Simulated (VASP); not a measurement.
Computed with PBE GGA, VASP's PBE PAW potentials (set 64) (plane waves; VASP).

VASP ran on this input.

### INCAR
```
PREC = Accurate
EDIFF = 1E-6
LASPH = .True.   ! aspherical one-centre terms
GGA = PE   ! PBE
LMAXMIX = 4   ! l cut-off of mixed one-centre charges
SIGMA = 0.05   ! width (eV)
LCHARG = .False.
SYSTEM = SrO
LREAL = .False.   ! projection in real space or not
ISMEAR = 0   ! Gaussian
NELM = 100
ENCUT = 520   ! plane-wave cut-off (eV)
LWAVE = .False.
ISIF = 2
ALGO = Normal
```

### KPOINTS
```
K-points
0
G
  8 8 8
0 0 0
```

POSCAR:
```
SrO
1
    0.0000000000     2.5739230000     2.5495790000
    2.5541340000     0.0000000000     2.5495790000
    2.5541340000     2.5739230000     0.0000000000
Sr O
1 1
Direct
  0.0000000000   0.0000000000   0.0000000000
  0.4960160000   0.5039840000   0.5039840000
```

POTCAR, in this order: Sr_sv O (PBE.64 set). Program: vasp_std.

The run wrote:

OSZICAR:
```
       N       E                     dE             d eps       ncg     rms          rms(c)
DAV:   1     0.763178722400E+02    0.76318E+02   -0.87566E+03  2280   0.130E+03
DAV:   2    -0.106462518893E+02   -0.86964E+02   -0.79269E+02  3092   0.251E+02
DAV:   3    -0.141448590473E+02   -0.34986E+01   -0.34736E+01  2976   0.488E+01
DAV:   4    -0.142331434311E+02   -0.88284E-01   -0.88252E-01  3116   0.716E+00
DAV:   5    -0.142351369577E+02   -0.19935E-02   -0.19935E-02  3036   0.806E-01    0.173E+01
DAV:   6    -0.121385986690E+02    0.20965E+01   -0.10418E+01  2612   0.245E+01    0.207E+01
DAV:   7    -0.120341139115E+02    0.10448E+00   -0.56860E-01  2876   0.675E+00    0.118E+01
DAV:   8    -0.120264703069E+02    0.76436E-02   -0.13408E-01  2412   0.408E+00    0.857E-01
DAV:   9    -0.120270628238E+02   -0.59252E-03   -0.13559E-02  3212   0.985E-01    0.211E-01
DAV:  10    -0.120277361827E+02   -0.67336E-03   -0.11356E-03  2416   0.344E-01    0.473E-02
DAV:  11    -0.120278384963E+02   -0.10231E-03   -0.17840E-04  2840   0.117E-01    0.422E-02
DAV:  12    -0.120278529051E+02   -0.14409E-04   -0.25834E-05  2460   0.508E-02    0.236E-02
DAV:  13    -0.120278516341E+02    0.12710E-05   -0.35520E-06  2880   0.219E-02    0.243E-03
DAV:  14    -0.120278514376E+02    0.19648E-06   -0.34891E-07  1424   0.601E-03
   1 F= -.12027851E+02 E0= -.12027851E+02  d E =-.803767E-17
```

**OUTCAR**
```
------------------------ aborting loop because EDIFF is reached ----------------------------------------
  FORCE on cell =-STRESS in cart. coord.  units (eV):
  Direction    XX          YY          ZZ          XY          YZ          ZX
  --------------------------------------------------------------------------------------
  Total        1.0765706      0.8217004      1.1245716      0.0000000      0.0000000      0.0000000
  in kB       51.4535558     39.2723051     53.7477154      0.0000000      0.0000000      0.0000000
  external PRESSURE =      48.1578588 kB  Pullay stress =       0.0000000 kB
  volume of cell :       33.52
      direct lattice vectors                 reciprocal lattice vectors
     0.000000000  2.573923000  2.549579000    -0.195761068  0.194256005  0.196110809
     2.554134000  0.000000000  2.549579000     0.195761068 -0.194256005  0.196110809
     2.554134000  2.573923000  0.000000000     0.195761068  0.194256005 -0.196110809
  FREE ENERGIE OF THE ION-ELECTRON SYSTEM (eV)
  ---------------------------------------------------
  free  energy   TOTEN  =       -12.0278514376 eV

  energy  without entropy=      -12.0278514376  energy(sigma->0) =      -12.02785144
```
(Selected blocks of OUTCAR.)

The compound is SrO in the rock salt structure. The cell was not relaxed at this level, atoms are displaced from their ideal sites.
